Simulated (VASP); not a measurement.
# NbCd4Si3P8 (a cell with a defect) in VASP: notebook, part 2 of 3

VASP 6.6.1.

### 3 Single point, PBEsol

Contents of INCAR:

```
  ALGO = Normal
  EDIFF = 1E-6
  ENCUT = 520
  GGA = PS
  ISIF = 2
  ISMEAR = -1
  LASPH = T
  LCHARG = F
  LREAL = Auto
  LWAVE = F
  NBANDS = 70
  NELECT = 112.0
  NELM = 60
  PREC = Accurate
  SIGMA = 0.05
```

Contents of KPOINTS:

```
Automatic mesh
0
Gamma
  2 2 2
  0.5 0.5 0.5
```

Contents of POSCAR:

```
NbCd4Si3P8
1.0
    5.6447280000     -0.0000310000     -0.0000140000
   -0.0000310000      5.6447280000     -0.0000140000
   -0.0000250000     -0.0000250000     10.5006290000
Cd Si Nb P
4 3 1 8
Direct
    0.0032950000      0.9950640000      0.9998600000
    0.9994530000      0.4989260000      0.2504560000
    0.4979680000      0.0085670000      0.7533400000
    0.4966080000      0.4969430000      0.4981510000
    0.9970570000      0.9981560000      0.5029560000
    0.4992830000      0.5050020000      0.9982920000
    0.0017830000      0.4995770000      0.7509490000
    0.4942780000      0.0023890000      0.2498130000
    0.2930270000      0.2528220000      0.1248590000
    0.2049280000      0.2506800000      0.6235570000
    0.7068770000      0.7480330000      0.1225890000
    0.7519870000      0.1988120000      0.3724900000
    0.2556300000      0.7880860000      0.3761470000
    0.2591950000      0.7041760000      0.8762830000
    0.7907480000      0.7505390000      0.6245090000
    0.7494650000      0.2909670000      0.8771100000
```

Potentials or basis: VASP PAW PBE potentials, release 64 (Cd, Si, Nb_sv, P).

Command:

```bash
> cat potpaw_PBE.64/Cd/POTCAR potpaw_PBE.64/Si/POTCAR potpaw_PBE.64/Nb_sv/POTCAR potpaw_PBE.64/P/POTCAR > POTCAR
> mpirun -np 1 vasp_std > vasp.out
```

OUTCAR:

```text
EDIFF = 1E-6
   ENCUT = 520
   GGA = PS
   ISIF = 2
   ISMEAR = -1
   LASPH = T
   LREAL = Auto
   NELECT = 112.0
   NELM = 60
   PREC = Accurate

 ion  position               nearest neighbor table
   1  0.003  0.995  1.000-  11 2.53  14 2.54  16 2.55   9 2.55
   2  0.999  0.499  0.250-   9 2.53  12 2.54  13 2.55  11 2.55
   3  0.498  0.009  0.753-  16 2.50  14 2.54  10 2.54  15 2.59
   4  0.497  0.497  0.498-  13 2.49  10 2.53  15 2.56  12 2.58
   5  0.997  0.998  0.503-  15 2.22  10 2.24  12 2.25  13 2.30
   6  0.499  0.505  0.998-  14 2.18  11 2.23  16 2.25   9 2.27
[... 8 lines left out ...]
  15  0.791  0.751  0.625-   5 2.22   7 2.28   4 2.56   3 2.59
  16  0.749  0.291  0.877-   6 2.25   7 2.27   3 2.50   1 2.55

  LATTYP: Found a base centered orthorhombic cell.
 ALAT       =     7.9828070529
 B/A-ratio  =     1.0000109838
 C/A-ratio  =     1.3154055873

  Lattice vectors:

 A1 = (  -5.6447280000,   0.0000310000,   0.0000140000)
 A2 = (   0.0000310000,  -5.6447280000,   0.0000140000)
 A3 = (  -0.0000250000,  -0.0000250000,  10.5006290000)

Analysis of symmetry for initial positions (statically):
=====================================================================
 Subroutine PRICEL returns:
 Original cell was already a primitive cell.

 Routine SETGRP: Setting up the symmetry group for a
 base centered orthorhombic supercell.

 Subroutine GETGRP returns: Found  1 space group operations
 (whereof  1 operations were pure point group operations)
 out of a pool of  8 trial point group operations.

The static configuration has the point symmetry C_1 .

Analysis of symmetry for dynamics (positions and initial velocities):
=====================================================================
 Subroutine PRICEL returns:
 Original cell was already a primitive cell.

 Routine SETGRP: Setting up the symmetry group for a
 base centered orthorhombic supercell.

 Subroutine GETGRP returns: Found  1 space group operations
 (whereof  1 operations were pure point group operations)
 out of a pool of  8 trial point group operations.

The dynamic configuration has the point symmetry C_1 .

 Subroutine INISYM returns: Found  1 space group operations
 (whereof  1 operations are pure point group operations),
 and found     1 'primitive' translations

----------------------------------------------------------------------------------------

                                     Primitive cell

  volume of cell :     334.5811

  direct lattice vectors                    reciprocal lattice vectors
     5.644728000 -0.000031000 -0.000014000     0.177156455  0.000000973  0.000000422
    -0.000031000  5.644728000 -0.000014000     0.000000973  0.177156455  0.000000422
    -0.000025000 -0.000025000 10.500629000     0.000000236  0.000000236  0.095232390

  length of vectors
     5.644728000  5.644728000 10.500629000     0.177156455  0.177156455  0.095232390

  position of ions in fractional coordinates (direct lattice)
     0.003295000  0.995064000  0.999860000
     0.999453000  0.498926000  0.250456000
[... 56 lines left out ...]
 ===========================================

 Found      4 irreducible k-points:

 Following reciprocal coordinates:
            Coordinates               Weight
  0.250000  0.250000  0.250000      2.000000
 -0.250000 -0.250000  0.250000      2.000000
 -0.250000  0.250000  0.250000      2.000000
  0.250000 -0.250000  0.250000      2.000000
   k-points           NKPTS =      4   k-points in BZ     NKDIM =      4   number of bands    NBANDS=     70
   number of dos      NEDOS =    301   number of ions     NIONS =     16
   total plane-waves  NPLWV = 141120
   dimension x,y,z NGX =    42 NGY =   42 NGZ =   80
   dimension x,y,z NGXF=    84 NGYF=   84 NGZF=  160
   ions per type =               4   3   1   8
   NGX,Y,Z   is equivalent  to a cutoff of  12.37, 12.37, 12.67 a.u.
   NGXF,Y,Z  is equivalent  to a cutoff of  24.74, 24.74, 25.33 a.u.
 SYSTEM =  unknown system
   PREC   = accura    normal or accurate (medium, high low for compatibility)
   ISTART =      0    job   : 0-new  1-cont  2-samecut
   ICHARG =      2    charge: 1-file 2-atom 10-const
   ISPIN  =      1    spin polarized calculation?
   LNONCOLLINEAR =      F non collinear calculations
   LSORBIT =      F    spin-orbit coupling
   LASPH  =      T    aspherical Exc in radial PAW
   ENCUT  =  520.0 eV  38.22 Ry    6.18 a.u.  10.50 10.50 19.52*2*pi/ulx,y,z
   NELM   =     60;   NELMIN=  2; NELMDL= -5     # of ELM steps
   EDIFF  = 0.1E-05   stopping-criterion for ELM
   LREAL  =      T    real-space projection
   EDIFFG = 0.1E-04   stopping-criterion for IOM
   NSW    =      0    number of steps for IOM
   IBRION =     -1    ionic relax: 0-MD 1-quasi-New 2-CG
   NFREE  =      0    steps in history (QN), initial steepest desc. (CG)
   ISIF   =      2    stress and relaxation
   ISYM   =      2    0-nonsym 1-usesym 2-fastsym
   POTIM  = 0.5000    time-step for ionic-motion
   TEBEG  =    0.0;   TEEND  =   0.0 temperature during run
   PSTRESS=    0.0 pullay stress
   NELECT =     112.0000    total number of electrons
   NUPDOWN=      -1.0000    fix difference up-down
   EMIN   =  10.00;   EMAX   =-10.00  energy-range for DOS
   EFERMI =   0.00;   METHOD = LEGACY
   ISMEAR =    -1;   SIGMA  =   0.05  broadening in eV -4-tet -1-fermi 0-gaus
   EFERMI_NEDOS =   21; number of points for ismear=-14 and -15
   IALGO  =     38    algorithm
   IMIX   =      4    mixing-type and parameters
     AMIX     =   0.40;   BMIX     =  1.00
     AMIX_MAG =   1.60;   BMIX_MAG =  1.00
  volume/ion in A,a.u.               =      20.91       141.12
  Fermi-wavevector in a.u.,A,eV,Ry     =   1.136703  2.148057 17.580006  1.292094
  Thomas-Fermi vector in A             =   2.273408
   LORBIT       =      0    0 simple, 1 ext, 2 COOP (PROOUT), +10 PAW based schemes
   GGA     = PS    functional components
   LHFCALC =     F    Hartree Fock is set to
   AEXX    =    0.0000 exact exchange contribution
   IVDW    =     0    specifies the selected vdW correction
   LEPSILON=     F    determine dielectric tensor
   LRPA    =     F    only Hartree local field effects (RPA)
 non-spin polarized calculation
  energy-cutoff  :      520.00
  volume of cell :      334.58
 maximum number of plane-waves:      9016
 NGX is ok and might be reduce to    42
   NGX = 21   NGY = 21   NGZ = 39

 number of electron     112.0000002 magnetization

 Free energy of the ion-electron system (eV)
  ---------------------------------------------------
  ext. energy  EPLUGINS =         0.00000000
  ---------------------------------------------------
  free energy    TOTEN  =       -85.28346485 eV

  energy without entropy =      -85.28341318  energy(sigma->0) =      -85.28343901

 E-fermi :   4.3626     XC(G=0):  -9.9385

 val. band max:        3.8353682569   @ k =  -0.2500   0.2500   0.2500
 cond. band min:       4.8789417475   @ k =   0.2500  -0.2500   0.2500
 fundamental gap:      1.0435734905
 Fermi energy:         4.3625890609

 k-point     1 :       0.2500    0.2500    0.2500
  band No.  band energies     occupation
      1     -50.2587      2.00000
      2     -26.5581      2.00000
      3     -26.5346      2.00000
      4     -26.4850      2.00000
      5      -7.9226      2.00000
      6      -7.5066      2.00000
[... 273 lines left out ...]
     67       7.9410      0.00000
     68       8.3265      0.00000
 [bands above 68 left out]

------------------------ aborting loop because EDIFF is reached ----------------------------------------

  FORCE on cell =-STRESS in cart. coord.  units (eV):
  Direction    XX          YY          ZZ          XY          YZ          ZX
  --------------------------------------------------------------------------------------
  -------------------------------------------------------------------------------------
  Total       -0.7614627     -0.6425531      0.0328905      0.7051052     -1.9240855      1.6322520
  in kB       -3.6463460     -3.0769347      0.1574999      3.3764722     -9.2136901      7.8162139
  external PRESSURE =      -2.1885936 kB  Pullay stress =       0.0000000 kB

 VOLUME and BASIS-vectors are now :
 -----------------------------------------------------------------------------
  energy-cutoff  :      520.00
  volume of cell :      334.58
      direct lattice vectors                 reciprocal lattice vectors
     5.644728000 -0.000031000 -0.000014000     0.177156455  0.000000973  0.000000422
    -0.000031000  5.644728000 -0.000014000     0.000000973  0.177156455  0.000000422
    -0.000025000 -0.000025000 10.500629000     0.000000236  0.000000236  0.095232390

 POSITION                                       TOTAL-FORCE (eV/Angst)
 -----------------------------------------------------------------------------------
      0.01854      5.61684     10.49914         0.015626      0.064007     -0.289735
      5.64162      2.81626      2.62992        -0.087593      0.083069     -0.014949
      2.81087      0.04832      7.91054         0.019225     -0.179838     -0.227314
      2.80319      2.80508      5.23088         0.310553     -0.121786      0.371622
      5.62807      5.63428      5.28133         0.283563     -0.156350      0.067083
      2.81828      2.85056     10.48268         0.369487     -0.601681     -0.033703
[... 8 lines left out ...]
      4.46352      4.23655      6.55772        -0.272134     -0.217911      0.277138
      4.23050      1.64238      9.21019         0.253056      0.051665      0.000489
 -----------------------------------------------------------------------------------
    total drift:                                0.000008      0.004259     -0.007008

  FREE ENERGIE OF THE ION-ELECTRON SYSTEM (eV)
  ---------------------------------------------------
  free  energy   TOTEN  =       -85.2834648508 eV

  energy  without entropy=      -85.2834131758  energy(sigma->0) =      -85.28343901
```

Run time: 3.9 min. Hardware: 1 thread of Intel Xeon 8259CL, shared host; peak memory 0.39 GiB.

Results:

| Quantity | Value |
| --- | --- |
| Free energy | -85.2835 eV |
| Largest force | 2.411 eV/Å |

Forces on the atoms (eV/Å):
```
Cd   0.016  0.064 -0.290
Cd  -0.088  0.083 -0.015
Cd   0.019 -0.180 -0.227
Cd   0.311 -0.122  0.372
Si   0.284 -0.156  0.067
Si   0.369 -0.602 -0.034
Si  -0.162  0.098  0.028
Nb   0.341 -0.639 -0.555
P   -0.883  1.617 -1.395
P    0.196 -0.075  0.125
P    0.603 -0.879 -0.520
P    1.588  1.051  1.359
P   -1.911 -0.574  1.354
P   -0.663  0.480 -0.546
P   -0.272 -0.218  0.277
P    0.253  0.052  0.000
```

Caveat: the k points lie up to 0.56 Å⁻¹ apart; the cell carries a net charge on a neutralising background, which shifts energy and pressure; the cell is charged against a uniform background, so pressure and absolute levels hang on convention; the PAW data sets were made with another functional, which shifts forces and pressure a little.

### 4 Single point, PBEsol+D3(BJ)

Contents of INCAR:

```
ALGO = Normal
EDIFF = 1E-6
ENCUT = 520
GGA = PS
ISIF = 2
ISMEAR = -1
IVDW = 12
LASPH = T
LCHARG = F
LREAL = Auto
LWAVE = F
NBANDS = 70
NELECT = 112.0
NELM = 100
PREC = Accurate
SIGMA = 0.05
```

KPOINTS is that of step 3.

POSCAR is that of step 3.

Potentials or basis: VASP PAW PBE potentials, release 64 (Cd, Si, Nb_sv, P).

Command:

```bash
> cat potpaw_PBE.64/Cd/POTCAR potpaw_PBE.64/Si/POTCAR potpaw_PBE.64/Nb_sv/POTCAR potpaw_PBE.64/P/POTCAR > POTCAR
> mpirun -np 1 vasp_std > vasp.out
```

OUTCAR:

```text
EDIFF = 1E-6
   ENCUT = 520
   GGA = PS
   ISIF = 2
   ISMEAR = -1
   IVDW = 12
   LASPH = T
   LREAL = Auto
   NELECT = 112.0
   NELM = 100
   PREC = Accurate
 IVDW          = 12

 ion  position               nearest neighbor table
   1  0.003  0.995  1.000-  11 2.53  14 2.54  16 2.55   9 2.55
   2  0.999  0.499  0.250-   9 2.53  12 2.54  13 2.55  11 2.55
[... 508 lines left out ...]
  -------------------------------------------------------------------------------------
  Total      -5.93191    -5.81215    -5.08910     0.70376    -1.92084     1.62846
  in kB     -28.40560   -27.83209   -24.36970     3.37005    -9.19816     7.79807
  external pressure =      -26.87 kB  Pullay stress =        0.00 kB

 VOLUME and BASIS-vectors are now :
 -----------------------------------------------------------------------------
  energy-cutoff  :      520.00
  volume of cell :      334.58
      direct lattice vectors                 reciprocal lattice vectors
     5.644728000 -0.000031000 -0.000014000     0.177156455  0.000000973  0.000000422
    -0.000031000  5.644728000 -0.000014000     0.000000973  0.177156455  0.000000422
    -0.000025000 -0.000025000 10.500629000     0.000000236  0.000000236  0.095232390

 POSITION                                       TOTAL-FORCE (eV/Angst)
 -----------------------------------------------------------------------------------
      0.01854      5.61684     10.49914         0.015533      0.063987     -0.287996
      5.64162      2.81626      2.62992        -0.087570      0.082827     -0.015754
      2.81087      0.04832      7.91054         0.019537     -0.180007     -0.227132
      2.80319      2.80508      5.23088         0.310653     -0.121490      0.370191
      5.62807      5.63428      5.28133         0.283279     -0.156624      0.066386
      2.81828      2.85056     10.48268         0.369827     -0.601691     -0.032762
[... 8 lines left out ...]
      4.46352      4.23655      6.55772        -0.276743     -0.218806      0.275348
      4.23050      1.64238      9.21019         0.254188      0.046753      0.002502
 -----------------------------------------------------------------------------------
    total drift:                                0.000008      0.004259     -0.007008

  FREE ENERGIE OF THE ION-ELECTRON SYSTEM (eV)
  ---------------------------------------------------
  free  energy   TOTEN  =       -90.4915592347 eV

  energy  without entropy=      -90.4915075597  energy(sigma->0) =      -90.49153340
```

Run time: 3.9 min. Hardware: 1 thread of Intel Xeon 8259CL, shared host; peak memory 0.38 GiB.

What came out:

| Quantity | Value |
| --- | --- |
| Free energy | -90.4916 eV |
| Largest force | 2.412 eV/Å |
| Dispersion energy per atom | -0.326 eV |

Forces in eV/Å, atoms in the order of the input:
```
Cd   0.016  0.064 -0.288
Cd  -0.088  0.083 -0.016
Cd   0.020 -0.180 -0.227
Cd   0.311 -0.121  0.370
Si   0.283 -0.157  0.066
Si   0.370 -0.602 -0.033
Si  -0.162  0.098  0.028
Nb   0.341 -0.639 -0.555
P   -0.890  1.617 -1.394
P    0.201 -0.075  0.123
P    0.610 -0.879 -0.519
P    1.588  1.058  1.358
P   -1.911 -0.581  1.352
P   -0.665  0.485 -0.544
P   -0.277 -0.219  0.275
P    0.254  0.047  0.003
```

Caveat: the k points lie up to 0.56 Å⁻¹ apart; the cell carries a net charge on a neutralising background, which shifts energy and pressure; the cell is charged against a uniform background, so pressure and absolute levels hang on convention; the PAW data sets were made with another functional, which shifts forces and pressure a little.

(Part 2 of 3 ends here.)
